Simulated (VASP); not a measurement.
OSZICAR of a VASP run on TiCo (CsCl type):

**OSZICAR**
```
       N       E                     dE             d eps       ncg     rms          rms(c)
DAV:   1     0.148126288263E+03    0.14813E+03   -0.10364E+04  2352   0.191E+03
DAV:   2    -0.975458902433E+01   -0.15788E+03   -0.15509E+03  2388   0.410E+02
DAV:   3    -0.185749318411E+02   -0.88203E+01   -0.87502E+01  3716   0.106E+02
DAV:   4    -0.188118194835E+02   -0.23689E+00   -0.23642E+00  2840   0.143E+01
DAV:   5    -0.188206853276E+02   -0.88658E-02   -0.88655E-02  3406   0.255E+00    0.174E+01
DAV:   6    -0.178007480561E+02    0.10199E+01   -0.17593E+01  2436   0.657E+01    0.965E+00
DAV:   7    -0.178825702273E+02   -0.81822E-01   -0.21154E+01  3536   0.571E+01    0.148E+01
DAV:   8    -0.166406025402E+02    0.12420E+01   -0.79939E+00  3422   0.318E+01    0.206E+00
DAV:   9    -0.166737063378E+02   -0.33104E-01   -0.34837E-01  3492   0.676E+00    0.200E+00
DAV:  10    -0.166517189010E+02    0.21987E-01   -0.10641E-01  3484   0.449E+00    0.451E-01
DAV:  11    -0.166504360909E+02    0.12828E-02   -0.84236E-03  3136   0.106E+00    0.126E-01
DAV:  12    -0.166502514412E+02    0.18465E-03   -0.69990E-04  3646   0.323E-01    0.355E-02
DAV:  13    -0.166502491515E+02    0.22897E-05   -0.29542E-05  2680   0.691E-02    0.233E-02
DAV:  14    -0.166502457907E+02    0.33608E-05   -0.13828E-05  3580   0.432E-02    0.381E-03
DAV:  15    -0.166502455629E+02    0.22779E-06   -0.54885E-07  1308   0.123E-02
   1 F= -.12473820E+02 E0= -.12474074E+02  d E =-.124738E+02
```

Problem. Which electronic solver shows in the log?

Solution. It is blocked Davidson (ALGO = Normal, or the opening steps of other solvers). The INCAR had ALGO = Normal.

Problem. How was spin treated?

Solution. Without spin polarisation: there is no mag entry.

Problem. Can the final energy be trusted as converged?

Solution. Self-consistency was reached. It stopped with EDIFF = 1E-6, NELM = 100, NSW = 40 and EDIFFG = -0.02 after 1 ionic step (PBEsol GGA, plane waves, VASP's PBE PAW potentials (set 64)).

The compound is TiCo in the CsCl type structure. This run is itself a relaxation under an external pressure of 30 GPa, so F in the last line of the log is an enthalpy: it includes the pressure-volume term, which the energies of the DAV lines leave out. The run is not spin-polarised, so no magnetic state was tried. The electron count is odd and the run is not spin-polarised, which forces a metal.
